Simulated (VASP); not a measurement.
OSZICAR of a VASP run on SrTe (rock salt):

File OSZICAR:
```
       N       E                     dE             d eps       ncg     rms          rms(c)
DAV:   1     0.712594871885E+02    0.71259E+02   -0.67942E+03   720   0.109E+03
DAV:   2    -0.367461185405E+01   -0.74934E+02   -0.70511E+02   856   0.202E+02
DAV:   3    -0.814697071549E+01   -0.44724E+01   -0.44450E+01  1036   0.453E+01
DAV:   4    -0.833920617822E+01   -0.19224E+00   -0.19206E+00  1092   0.865E+00
DAV:   5    -0.834157694285E+01   -0.23708E-02   -0.23706E-02  1000   0.975E-01    0.146E+01
DAV:   6    -0.823618964489E+01    0.10539E+00   -0.21020E-01   892   0.267E+00    0.881E+00
DAV:   7    -0.824055225587E+01   -0.43626E-02   -0.23035E-01   980   0.320E+00    0.100E+00
DAV:   8    -0.824020467083E+01    0.34759E-03   -0.27737E-02   900   0.865E-01    0.300E-01
DAV:   9    -0.824044724137E+01   -0.24257E-03   -0.95163E-04   936   0.256E-01    0.104E-01
DAV:  10    -0.824066135883E+01   -0.21412E-03   -0.18356E-04   868   0.950E-02    0.213E-02
DAV:  11    -0.824068459969E+01   -0.23241E-04   -0.22933E-05   940   0.322E-02    0.292E-02
DAV:  12    -0.824068594976E+01   -0.13501E-05   -0.30867E-06   924   0.109E-02    0.346E-03
DAV:  13    -0.824068610629E+01   -0.15653E-06   -0.28132E-07   920   0.347E-03    0.167E-03
DAV:  14    -0.824068606018E+01    0.46108E-07   -0.31416E-08   628   0.122E-03
   1 F= -.82406861E+01 E0= -.82406861E+01  d E =-.110032E-18
```

### Question
Which electronic solver shows in the log?

### Answer
It is blocked Davidson (ALGO = Normal, or the opening steps of other solvers). The INCAR had ALGO = Normal.

### Question
Can the final energy be trusted as converged?

### Answer
The run converged. It stopped with EDIFF = 1E-7, NELM = 100 (PBE GGA, plane waves, VASP's PBE PAW potentials (set 64)).

The compound is SrTe in the rock salt structure. This cell was strained or had an atom moved on purpose.
